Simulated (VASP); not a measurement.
# Ni3Pt with r2SCAN + rVV10: from relaxation to properties, part 8 of 15

Aim: relax Ni3Pt, then compute properties on the relaxed cell. The start is a computed cell from the Materials Project.

VASP 6.6.1, plane waves and PAW; the level of theory is named at each step.

Still holding for the runs below: The magnetic order is the lowest of the few collinear ones that converged above; longer or canted patterns were not tried. The k-mesh is coarse for a metal.

So far, largest spin moment in the PAW sphere (μB): step 2 (magnetic order: ferromagnetic) 0.877; step 4 (magnetic order: antiferromagnetic, q = (0, 0, 1/2)) 0.736; step 5 (magnetic order: antiferromagnetic, q = (1/2, 1/2, 1/2)) 0.583; step 6 (magnetic order: antiferromagnetic, q = (1/2, 1/2, 0)) 0.708; step 8 (relaxing cell and atoms (r2SCAN + rVV10)) 0.874.

## 9. Single point with fields (r2SCAN + rVV10)

Level of this step: r2SCAN with rVV10, spin-polarised from a ferromagnetic start; plane waves and PAW (Ni, Pt) (VASP).

A single point on the relaxed cell gives a clean self-consistent state, with density, ELF and potential written out.

INCAR

```
SYSTEM = Ni3Pt
PREC = Accurate
ENCUT = 400
EDIFF = 1E-06
NELM = 100
ISMEAR = 1
SIGMA = 0.2
LREAL = .FALSE.
ALGO = Normal
METAGGA = R2SCAN
LUSE_VDW = .TRUE.
IVDW_NL = 2
BPARAM = 11.95
CPARAM = 0.0093
LASPH = .TRUE.
NBANDS = 30
ISPIN = 2
MAGMOM = 0.88 0.88 0.88 0.34
LMAXMIX = 4
LORBIT = 11
LWAVE = .FALSE.
LCHARG = .TRUE.
ISIF = 2
LELF = .TRUE.
LVHAR = .TRUE.
```

POSCAR

```
Ni3Pt
1.0
    3.6126604685      0.0000000000      0.0000000000
    0.0000000000      3.6126604685      0.0000000000
    0.0000000000      0.0000000000      3.6126604685
Ni Pt
3 1
Direct
    0.5000000000      0.0000000000      0.5000000000
    0.0000000000      0.5000000000      0.5000000000
    0.5000000000      0.5000000000      0.0000000000
    0.0000000000      0.0000000000      0.0000000000
```

KPOINTS

```
Automatic mesh
0
Gamma
6 6 6
0 0 0
```

PAW data sets: Ni and Pt (PBE family, release 64).

Run with:

```
> mpirun -np 8 vasp_std
```

Output:

```text
[banner, memory and clock lines left out]
running    8 mpi-ranks, on    1 nodes
 distrk:  each k-point on    8 cores,    1 groups
 distr:  one band on    1 cores,    8 groups

 POSCAR found type information on POSCAR NiPt
 POSCAR found :  2 types and       4 ions
 [... a notice as in an earlier step ...]

 [... a notice as in an earlier step ...]

 [... a notice as in an earlier step ...]

 LDA part: xc-table for (None), standard interpolation
|                                                                             |
|           W    W    AA    RRRRR   N    N  II  N    N   GGGG   !!!           |
|           W    W   A  A   R    R  NN   N  II  NN   N  G    G  !!!           |
|           W    W  A    A  R    R  N N  N  II  N N  N  G       !!!           |
|           W WW W  AAAAAA  RRRRR   N  N N  II  N  N N  G  GGG   !            |
|           WW  WW  A    A  R   R   N   NN  II  N   NN  G    G                |
|           W    W  A    A  R    R  N    N  II  N    N   GGGG   !!!           |
|                                                                             |
|     The number of bands has been changed from the values supplied in        |
|     The orbitals not found in the WAVECAR file will be initialized with     |
|     random numbers, which is usually adequate. For correlated               |
|     calculations, however, you should redo the groundstate calculation.     |
|     I found NBANDS = 30. Now, NBANDS = 32.                                  |
|                                                                             |

 POSCAR, INCAR and KPOINTS ok, starting setup
 FFT: planning ... GRIDC
 FFT: planning ... GRID_SOFT
 FFT: planning ... GRID
 WAVECAR not read
 entering main loop
       N       E                     dE             d eps       ncg     rms          rms(c)
Total rVV10 correction in eV:      0.9580464    45.9826634
DAV:   1     0.183296765012E+03    0.18330E+03   -0.15113E+04  2688   0.141E+03
DAV:   2    -0.800515609843E+02   -0.26335E+03   -0.24451E+03  2592   0.309E+02
DAV:   3    -0.967148941457E+02   -0.16663E+02   -0.16001E+02  2928   0.951E+01
DAV:   4    -0.969888874546E+02   -0.27399E+00   -0.27376E+00  2880   0.118E+01
Total rVV10 correction in eV:      0.8743511    45.9826664
DAV:   6    -0.906385970282E+02    0.63615E+01   -0.31047E+01  2888   0.101E+02    0.246E+01
Total rVV10 correction in eV:      0.8917582    45.9826670
DAV:   7    -0.870346202945E+02    0.36040E+01   -0.22522E+01  3184   0.713E+01    0.873E+00
Total rVV10 correction in eV:      0.8908522    45.9826666
DAV:   8    -0.868718979083E+02    0.16272E+00   -0.60647E-01  3376   0.941E+00    0.432E+00
Total rVV10 correction in eV:      0.8869607    45.9826667
DAV:   9    -0.868308450481E+02    0.41053E-01   -0.22638E-01  3736   0.697E+00    0.137E+00
Total rVV10 correction in eV:      0.8847011    45.9826667
DAV:  10    -0.868307182941E+02    0.12675E-03   -0.43290E-02  2760   0.192E+00    0.594E-01
Total rVV10 correction in eV:      0.8826001    45.9826667
DAV:  11    -0.868300225876E+02    0.69571E-03   -0.92579E-03  3000   0.839E-01    0.230E-01
Total rVV10 correction in eV:      0.8818196    45.9826667
DAV:  12    -0.868304908515E+02   -0.46826E-03   -0.11151E-03  3128   0.505E-01    0.124E-01
Total rVV10 correction in eV:      0.8819318    45.9826668
DAV:  13    -0.868304775187E+02    0.13333E-04   -0.14346E-04  2888   0.117E-01    0.748E-02
Total rVV10 correction in eV:      0.8820857    45.9826668
DAV:  14    -0.868304866948E+02   -0.91761E-05   -0.52894E-05  3024   0.667E-02    0.274E-02
Total rVV10 correction in eV:      0.8821480    45.9826668
DAV:  15    -0.868304957537E+02   -0.90589E-05   -0.17157E-05  3296   0.425E-02    0.827E-03
Total rVV10 correction in eV:      0.8821521    45.9826668
DAV:  16    -0.868304988926E+02   -0.31389E-05   -0.35769E-06  2552   0.170E-02    0.454E-03
Total rVV10 correction in eV:      0.8821623    45.9826668
DAV:  17    -0.868304998825E+02   -0.98990E-06   -0.48465E-07  1424   0.850E-03
Total rVV10 correction in eV:      0.8821503    45.9826668
Total rVV10 correction in eV:      0.8821582    45.9826668
   1 F= -.86830500E+02 E0= -.86832468E+02  d E =0.590423E-02  mag=     2.8929
```

Run time: 65 s. Hardware: 8 MPI ranks of AMD EPYC 7R43, shared host; peak memory 0.86 GiB.

From OUTCAR (step 9):

```text
   k-points           NKPTS =     20   k-points in BZ     NKDIM =     20   number of bands    NBANDS=     32

   ENCUT  =  400.0 eV  29.40 Ry    5.42 a.u.   5.89  5.89  5.89*2*pi/ulx,y,z

   NELECT =      40.0000    total number of electrons

 E-fermi :  10.0636

 spin component 1
 k-point     1 :       0.0000    0.0000    0.0000
  band No.  band energies     occupation
    ...
     17       9.4273      1.00003
     18       9.4273      1.00003
     19       9.7489      1.02431
     20       9.7489      1.02431
     21       9.7489      1.02431
     22      12.3561     -0.00000
     23      12.3561     -0.00000
     24      12.3561     -0.00000
     25      18.4775      0.00000
     26      20.8608      0.00000
    ...

 k-point     2 :       0.1667    0.0000    0.0000
  band No.  band energies     occupation
    ...
     17       9.1255      1.00000
     18       9.1255      1.00000
     19       9.1938      1.00000
     20       9.2912      1.00000
     21       9.7379      1.02176
     22      10.8290     -0.00000
     23      13.5358     -0.00000
     24      13.5358     -0.00000
     25      19.1088      0.00000
     26      20.5495      0.00000
    ...

  Total       -0.0338823     -0.0338823     -0.0338823      0.0000000     -0.0000000      0.0000000
  in kB       -1.1513346     -1.1513346     -1.1513346      0.0000000     -0.0000000      0.0000000
  external PRESSURE =      -1.1513346 kB  Pullay stress =       0.0000000 kB

 POSITION                                       TOTAL-FORCE (eV/Angst)
 -----------------------------------------------------------------------------------
      1.80633      0.00000      1.80633         0.000000      0.000000      0.000000
      0.00000      1.80633      1.80633         0.000000      0.000000      0.000000
      1.80633      1.80633      0.00000         0.000000      0.000000      0.000000
      0.00000      0.00000      0.00000         0.000000      0.000000      0.000000
 -----------------------------------------------------------------------------------
    total drift:                                0.000000     -0.000000     -0.000000

  FREE ENERGIE OF THE ION-ELECTRON SYSTEM (eV)
  ---------------------------------------------------
  free  energy   TOTEN  =       -86.8304998825 eV

  energy  without entropy=      -86.8364041115  energy(sigma->0) =      -86.83246796

 magnetization (x)
# of ion       s       p       d       tot
------------------------------------------
    1       -0.005  -0.029   0.909   0.874
    2       -0.005  -0.029   0.909   0.874
    3       -0.005  -0.029   0.909   0.874
    4       -0.010  -0.052   0.401   0.339
--------------------------------------------------
tot         -0.026  -0.139   3.127   2.962

[... 3 parts as in an earlier step ...]

[... 17 further parts left out ...]
```

With spin, VASP writes an ELF for each channel.

Numbers from this step:

```
SCF cycles              : 17
bands                   : 32
free energy (TOTEN)     : -86.8305 eV
energy at zero smearing : -86.8325 eV
pressure                : -0.1151 GPa
```

Valence electrons inside each PAW sphere by angular momentum. Sphere charges, by row:

| atom | s (e) | p (e) | d (e) | tot (e) |
| --- | --- | --- | --- | --- |
| Ni1 | 0.491 | 0.519 | 8.308 | 9.318 |
| Ni2 | 0.491 | 0.519 | 8.308 | 9.318 |
| Ni3 | 0.491 | 0.519 | 8.308 | 9.318 |
| Pt4 | 0.757 | 0.686 | 8.093 | 9.535 |

Spin density in the ac plane at fractional y = 0.000, with atoms of Ni and Pt within 0.2 Å of it.

Ten even steps from '0' (0.0 e/Å³) to '9' (1.7 e/Å³), each cell a mean:
```
11000000000001
00000000000000
00000000000000
00000000000000
00000112100000
00000256510000
00000389620000
00000268510000
00000123210000
00000000000000
00000000000000
00000000000000
11000000000001
11000000000001
```
Columns run along a (3.6 Å), rows up along c (3.6 Å). Atoms in or near the plane, at fractional coordinates: Ni at (0.50, 0.50), Pt at (0.00, 0.00).

Valence density in the ac plane at fractional y = 0.000, with atoms of Ni and Pt within 0.2 Å of it. It is the smooth field of the valence electrons, not physical close to the nuclei.

Values in e/Å³, 14 rows by 14 columns, each cell a mean:
```
 3  3  2  1  1  0  0  0  0  0  1  1  2  3
 2  2  2  1  0  0  0  0  0  0  1  1  2  2
 2  1  1  1  0  0  0  0  0  0  0  1  1  1
 1  1  0  0  0  1  1  1  1  0  0  0  1  1
 0  0  0  0  1  1  3  4  2  1  0  0  0  0
 0  0  0  0  1  3  7  9  6  2  1  0  0  0
 0  0  0  0  1  5 11 13  9  4  1  0  0  0
 0  0  0  0  1  4  9 11  7  3  1  0  0  0
 0  0  0  0  1  2  4  5  3  1  1  0  0  0
 1  1  0  0  0  1  1  1  1  1  0  0  0  1
 1  1  1  1  0  0  0  0  0  0  0  1  1  1
 2  2  1  1  0  0  0  0  0  0  0  1  2  2
 3  3  2  1  1  0  0  0  0  0  1  1  2  3
 4  3  2  1  1  0  0  0  0  0  1  2  2  3
```
Columns run along a (3.6 Å), rows up along c (3.6 Å). Atoms in or near the plane, at fractional coordinates: Ni at (0.50, 0.50), Pt at (0.00, 0.00).

Electrostatic potential energy in the ac plane at fractional y = 0.000, with atoms of Ni and Pt within 0.2 Å of it. With pseudopotentials it is smooth inside the atoms' cores, unlike the true potential.

Values in eV, 14 rows by 14 columns, each cell a mean:
```
-69 -64 -51 -27  -7   1   2   3   2   0 -11 -36 -55 -66
-59 -54 -40 -18  -4   0   1   2   1   0  -6 -25 -44 -55
-39 -34 -22  -7  -2  -1  -1  -2  -1  -1  -2 -12 -25 -36
-13 -10  -5  -2  -3  -7 -13 -14 -11  -6  -3  -2  -6 -11
 -1   0   0  -2  -7 -20 -38 -44 -33 -16  -6  -1   0   0
  2   2   1  -3 -14 -42 -75 -84 -68 -33 -11  -1   1   2
  3   3   1  -4 -19 -56 -89 -89 -84 -44 -14  -2   2   3
  3   2   1  -4 -16 -49 -83 -89 -75 -38 -13  -1   1   2
  1   1   0  -2  -9 -25 -49 -56 -42 -20  -7  -1   0   1
 -9  -7  -3  -2  -4  -9 -16 -19 -14  -7  -3  -2  -4  -7
-30 -25 -15  -5  -2  -2  -4  -4  -3  -2  -2  -7 -18 -27
-55 -50 -36 -15  -3   0   1   1   1   0  -5 -22 -40 -51
-67 -63 -50 -25  -7   1   2   3   2   0 -10 -34 -54 -64
-72 -67 -55 -30  -9   1   3   3   2  -1 -13 -39 -59 -69
```
Columns run along a (3.6 Å; values clipped at the 3rd and 97th percentile), rows up along c (3.6 Å). Atoms in or near the plane, at fractional coordinates: Ni at (0.50, 0.50), Pt at (0.00, 0.00).

In this run the pressure is -0.12 GPa, small enough to go on.

(Continued in part 9 of 15.)

[Lines on the potential files, build, host, timing and source positions are cut from VASP's logs without a mark.]

[Logs are printed without paths, hosts, clocks, repeated set-up lines and the standing remarks that a program may print on its own settings, such as how far it seeks lower states.]

[Hosts, paths, dates, database ids (printed as entryN), source tags and the programs' standing remarks are cut or masked in the printed files.]

[A measured line is paired with the nearest computed mode of its activity, which favours agreement.]

[In band tables of VASP the shares of atoms and orbitals are scaled to a sum of 1 inside the atoms' spheres.]
